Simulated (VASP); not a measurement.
Method: PBEsol GGA, VASP's PBE PAW potentials (set 64) (plane waves; VASP).

VASP input:

POSCAR:
```
EuS
1
    0.0000000000     2.8885940518     2.8885940518
    2.8885940518     0.0000000000     2.8885940518
    2.8885940518     2.8885940518     0.0000000000
Eu S
1 1
Direct
  0.0000000000   0.0000000000   0.0000000000
  0.5000000000   0.5000000000   0.5000000000
```

INCAR:
```
NELM = 100
LASPH = .True.   # aspherical one-centre terms
NSW = 1   # most ionic steps
GGA = PS
PREC = Accurate
ISMEAR = 0
SIGMA = 0.05   # width (eV)
LMAXMIX = 6
POTIM = 0.015
IBRION = 6   # finite differences
SYSTEM = EuS
NFREE = 2
EDIFF = 1E-7
ISIF = 3   # ions, shape and volume
LCHARG = .False.
ALGO = Normal
LWAVE = .False.
ENCUT = 530
LREAL = .False.
```

File KPOINTS:
```
Automatic mesh
0
Gamma
7 7 7
0 0 0
```

POTCAR, in this order: Eu_2 S (PBE.64 set). Program: vasp_std.

Output of the run:

### OUTCAR
```


   1 f  =    5.566739 THz    34.976853 2PiTHz  185.686426 cm-1    23.022172 meV

   2 f  =    5.566739 THz    34.976853 2PiTHz  185.686426 cm-1    23.022172 meV

   3 f  =    5.566739 THz    34.976853 2PiTHz  185.686426 cm-1    23.022172 meV

   4 f/i=    0.006709 THz     0.042154 2PiTHz    0.223788 cm-1     0.027746 meV

   5 f/i=    0.006709 THz     0.042154 2PiTHz    0.223788 cm-1     0.027746 meV

   6 f/i=    0.006709 THz     0.042154 2PiTHz    0.223788 cm-1     0.027746 meV

 ELASTIC MODULI CONTR FROM IONIC RELAXATION (kBar)
 Direction    XX          YY          ZZ          XY          YZ          ZX
 --------------------------------------------------------------------------------
 XX           0.0000      0.0000      0.0000      0.0000      0.0000      0.0000
 YY           0.0000      0.0000      0.0000      0.0000      0.0000      0.0000
 ZZ           0.0000      0.0000      0.0000      0.0000      0.0000      0.0000
 XY           0.0000      0.0000      0.0000      0.0000      0.0000      0.0000
 YZ           0.0000      0.0000      0.0000      0.0000      0.0000      0.0000
 ZX           0.0000      0.0000      0.0000      0.0000      0.0000      0.0000
 --------------------------------------------------------------------------------

 TOTAL ELASTIC MODULI (kBar)
 Direction    XX          YY          ZZ          XY          YZ          ZX
 --------------------------------------------------------------------------------
 XX        1625.1009    164.2730    164.2730     -0.0000     -0.0000      0.0000
 YY         164.2730   1625.1009    164.2730      0.0000     -0.0000      0.0000
 ZZ         164.2730    164.2730   1625.1009     -0.0000     -0.0000     -0.0000
 XY          -0.0000      0.0000     -0.0000    277.8567     -0.0000      0.0000
 YZ          -0.0000     -0.0000     -0.0000     -0.0000    277.8567      0.0000
 ZX           0.0000      0.0000     -0.0000      0.0000      0.0000    277.8567
 --------------------------------------------------------------------------------
```
(Selected blocks of OUTCAR.)

The 4f electrons are frozen in the core of the lanthanide potential, so 4f levels, which can set the real gap, and their magnetism are missing.

The compound is EuS in the rock salt structure. It was relaxed first, which changed the volume by -9 %.
